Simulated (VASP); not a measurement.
Computed with PBEsol GGA, VASP's PBE PAW potentials (set 64) (plane waves; VASP).

VASP input:

File POSCAR:
```
Mg2Sn
1.0
  0.0000000000   3.0894612531   3.0894612531
  3.0894612531   0.0000000000   3.0894612531
  3.0894612531   3.0894612531   0.0000000000
Mg Sn
2 1
Cart
  1.5447306266   1.5447306266   1.5447306266
  4.6341918797   4.6341918797   4.6341918797
  0.0000000000   0.0000000000   0.0000000000
```

### INCAR
```
SYSTEM = Mg2Sn
PREC = Accurate; ENCUT = 500; LREAL = F
LASPH = T
EDIFF = 1E-6; NELM = 100; ALGO = Normal
LMAXMIX = 4
ISMEAR = 1; SIGMA = 0.1
GGA = PS
IBRION = 2; NSW = 40; ISIF = 3
EDIFFG = -0.02; PSTRESS = 200
LWAVE = F; LCHARG = F
```

**KPOINTS**
```
Regular mesh
0
gamma
 9 9 9
0 0 0
```

POTCAR, in this order: Mg Sn_d (PBE.64 set). Program: vasp_std.

**Question.** What will the output report for the number of irreducible k-points (NKPTS), largest plane-wave count, number of space-group operations, FFT grid (NGX, NGY, NGZ)?

**Answer.** 
```
Property                                       Value
--------------------------------------  ------------
number of irreducible k-points (NKPTS)            35
largest plane-wave count                        1516
number of space-group operations                  48
FFT grid (NGX, NGY, NGZ)                32 × 32 × 32
```

The compound is Mg2Sn in the antifluorite structure. It was relaxed first under an external pressure of 20 GPa.
